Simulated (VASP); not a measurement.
MoSe2 (2H layered) is relaxed at rising pressure, each step from the one before. Symmetry mostly holds the structure type, and other phases were not tried. From 30 GPa on, the mesh is denser and the smearing is first-order Methfessel-Paxton of 0.1 eV, and this change of settings can leave a small step in the series.

Consider the following.

```yaml
crystal:
  lattice:
    - [1.62582, -2.81600, 0.00000]
    - [1.62582, 2.81600, 0.00000]
    - [0.00000, 0.00000, 12.71169]
  atoms:
    - { symbol: Mo, position: [0.33333, 0.66667, 0.25000] }
    - { symbol: Mo, position: [0.66667, 0.33333, 0.75000] }
    - { symbol: Se, position: [0.33333, 0.66667, 0.88069] }
    - { symbol: Se, position: [0.66667, 0.33333, 0.38069] }
    - { symbol: Se, position: [0.66667, 0.33333, 0.11931] }
    - { symbol: Se, position: [0.33333, 0.66667, 0.61931] }
```

The numbers are results of LDA (Ceperley-Alder, Perdew-Zunger), VASP's LDA PAW potentials (set 64) (plane waves; VASP 6.6.1), not measurements. Settings: 500 eV cut-off, 8×8×2 Γ-centred mesh, Gaussian smearing of 0.050 eV (mesh and smearing up to 20 GPa), potentials Mo_sv Se.

| P (GPa) | V (Å³/atom) | H − H(0) (eV/atom) | space group | k-mesh |
|---|---|---|---|---|
| 0 | 19.40 | 0.000 | P6_3/mmc | 8×8×2 |
| 5 | 18.03 | 0.582 | P6_3/mmc | 8×8×2 |
| 10 | 17.21 | 1.132 | P6_3/mmc | 8×8×2 |
| 20 | 16.09 | 2.170 | P6_3/mmc | 8×8×2 |
| 30 | ? | ? | P6_3/mmc | 12×12×3 |
| 45 | ? | ? | P6_3/mmc | 12×12×3 |

Q: What belongs in the gaps?

A: 
- 30, V (Å³/atom): 15.26
- 30, H − H(0) (eV/atom): 3.146
- 45, V (Å³/atom): 14.31
- 45, H − H(0) (eV/atom): 4.528

Pressures at which the relaxation failed are left out.

The compound is MoSe2 in the 2H layered structure.
